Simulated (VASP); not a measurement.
These are PBE GGA, VASP's PBE PAW potentials (set 64) (plane waves; VASP) values and carry that method's errors.

VASP ran on this input.

**INCAR**
```
! general
SYSTEM =Eu
PREC   =Accurate
ENCUT  =300
LREAL  =F
LASPH  =T

! electronic loop
EDIFF  =1E-6
NELM   =100
ALGO   =Normal
LMAXMIX=6

! smearing
ISMEAR =0
SIGMA  =0.2

! functional
GGA    =PE

! spin
ISPIN  =2

! ions
ISIF   =2

! output
LWAVE  =F
LCHARG =F
LORBIT =11
```

**POSCAR**
```
Eu
1
   -2.2343760000     2.2343760000     2.2343760000
    2.2343760000    -2.2343760000     2.2343760000
    2.2343760000     2.2343760000    -2.2343760000
Eu
1
Direct
  0.0000000000   0.0000000000   0.0000000000
```

**KPOINTS**
```
K-points
0
Gamma
1 1 1
0 0 0
```

POTCAR, in this order: Eu (PBE.64 set). Program: vasp_std. The INCAR's line for the spin-polarised start is left out here.

What VASP printed:

**OUTCAR**
```
 ion  position               nearest neighbor table
   1  0.000  0.000  0.000-
  LATTYP: Found a body centered cubic cell.
 ALAT       =     4.4687520000
 Subroutine PRICEL returns:
 Original cell was already a primitive cell.
 Subroutine GETGRP returns: Found 48 space group operations
The static configuration has the point symmetry O_h .
The dynamic configuration has the point symmetry O_h .
The overall configuration has the point symmetry O_h .
 Subroutine INISYM returns: Found 48 space group operations
 Subroutine IBZKPT returns following result:
 Found      1 irreducible k-points:

 Following reciprocal coordinates:
            Coordinates               Weight
  0.000000  0.000000  0.000000      1.000000
   k-points           NKPTS =      1   k-points in BZ     NKDIM =      1   number of bands    NBANDS=     16
   number of dos      NEDOS =    301   number of ions     NIONS =      1
   total plane-waves  NPLWV =  13824
   dimension x,y,z NGX =    24 NGY =   24 NGZ =   24
   dimension x,y,z NGXF=    48 NGYF=   48 NGZF=   48
   ions per type =               1
   PREC   = accura    normal or accurate (medium, high low for compatibility)
   ISTART =      0    job   : 0-new  1-cont  2-samecut
   ICHARG =      2    charge: 1-file 2-atom 10-const
   ISPIN  =      2    spin polarized calculation?
   LNONCOLLINEAR =      F non collinear calculations
   LSORBIT =      F    spin-orbit coupling
   INIWAV =      1    electr: 0-lowe 1-rand  2-diag
   ENCUT  =  300.0 eV  22.05 Ry    4.70 a.u.   5.47  5.47  5.47*2*pi/ulx,y,z
   NELM   =    100;   NELMIN=  2; NELMDL= -5     # of ELM steps
   EDIFF  = 0.1E-05   stopping-criterion for ELM
   LREAL  =      F    real-space projection
   NLSPLINE    = F    spline interpolate recip. space projectors
   LMAXMIX     =    6 max onsite mixed and CHGCAR
   VOSKOWN=      0    Vosko Wilk Nusair interpolation
   EDIFFG = 0.1E-04   stopping-criterion for IOM
   NSW    =      0    number of steps for IOM
   NBLOCK =      1;   KBLOCK =      1    inner block; outer block
...
```

File OSZICAR:
```
       N       E                     dE             d eps       ncg     rms          rms(c)
DAV:   1     0.106098609576E+03    0.10610E+03   -0.51120E+03    64   0.170E+03
DAV:   2    -0.254216329215E+01   -0.10864E+03   -0.99283E+02   104   0.192E+02
DAV:   3    -0.118600633028E+02   -0.93179E+01   -0.92692E+01    72   0.650E+01
DAV:   4    -0.130206977746E+02   -0.11606E+01   -0.11596E+01   128   0.212E+01
DAV:   5    -0.130313358669E+02   -0.10638E-01   -0.10638E-01    88   0.202E+00    0.262E+01
DAV:   6    -0.168197299460E+02   -0.37884E+01   -0.25950E+00    64   0.115E+01    0.138E+01
DAV:   7    -0.154517470523E+02    0.13680E+01   -0.21349E+00    80   0.148E+01    0.389E+00
DAV:   8    -0.154571318356E+02   -0.53848E-02   -0.34553E-02    80   0.124E+00    0.224E+00
DAV:   9    -0.154582777135E+02   -0.11459E-02   -0.62350E-03    88   0.761E-01    0.143E+00
DAV:  10    -0.154592730001E+02   -0.99529E-03   -0.15670E-03    72   0.266E-01    0.689E-01
DAV:  11    -0.154595278699E+02   -0.25487E-03   -0.44122E-04    88   0.127E-01    0.112E-01
DAV:  12    -0.154595424218E+02   -0.14552E-04   -0.93157E-05   104   0.504E-02    0.306E-02
DAV:  13    -0.154595474559E+02   -0.50341E-05   -0.59889E-06    80   0.217E-02    0.216E-02
DAV:  14    -0.154595504573E+02   -0.30013E-05   -0.21445E-06    80   0.911E-03    0.854E-03
DAV:  15    -0.154595509504E+02   -0.49308E-06   -0.54651E-07    56   0.911E-03
   1 F= -.15459551E+02 E0= -.15459542E+02  d E =-.172524E-04  mag=     7.0000
```

### OUTCAR
```
------------------------ aborting loop because EDIFF is reached ----------------------------------------
  FORCE on cell =-STRESS in cart. coord.  units (eV):
  Direction    XX          YY          ZZ          XY          YZ          ZX
  --------------------------------------------------------------------------------------
  Total        0.3309709      0.3309709      0.3309709     -0.0000000     -0.0000000      0.0000000
  in kB       11.8842473     11.8842473     11.8842473     -0.0000000     -0.0000000      0.0000000
  external PRESSURE =      11.8842473 kB  Pullay stress =       0.0000000 kB
  volume of cell :       44.62
      direct lattice vectors                 reciprocal lattice vectors
    -2.234376000  2.234376000  2.234376000     0.000000000  0.223776124  0.223776124
     2.234376000 -2.234376000  2.234376000     0.223776124  0.000000000  0.223776124
     2.234376000  2.234376000 -2.234376000     0.223776124  0.223776124  0.000000000
 POSITION                                       TOTAL-FORCE (eV/Angst)
 -----------------------------------------------------------------------------------
      0.00000      0.00000      0.00000         0.000000      0.000000      0.000000
 -----------------------------------------------------------------------------------
    total drift:                                0.000000      0.000000     -0.000000
  FREE ENERGIE OF THE ION-ELECTRON SYSTEM (eV)
  ---------------------------------------------------
  free  energy   TOTEN  =       -15.4595509504 eV

  energy  without entropy=      -15.4595336980  energy(sigma->0) =      -15.45954232

 total charge

# of ion       s       p       d       f       tot
--------------------------------------------------
    1        2.174   5.757   0.000   6.785  14.715

 magnetization (x)

# of ion       s       p       d       f       tot
--------------------------------------------------
    1        0.005  -0.116   0.000   6.785   6.673
```
(Selected blocks of OUTCAR.)

At this cut-off the stress carries a Pulay error, which pulls relaxed volumes low. The run has a spin-polarised start, and its one-atom cell allows only ferromagnetic order, whereas europium's magnetic ground state is a spiral.

The structure comes from a computed database's Eu entry; how it stands against other phases isn't given here. The cell was not relaxed at this level. The k-mesh is coarse (spacing up to 1.99 per Å, 2π included), and Γ alone can't describe a metal's partly filled bands, so the energy, pressure, moment and empty d shell printed here are not converged values for europium. The run is one of a series of settings (KPOINTS 1×1×1 Γ-centred mesh against the base run), some of them coarse on purpose.
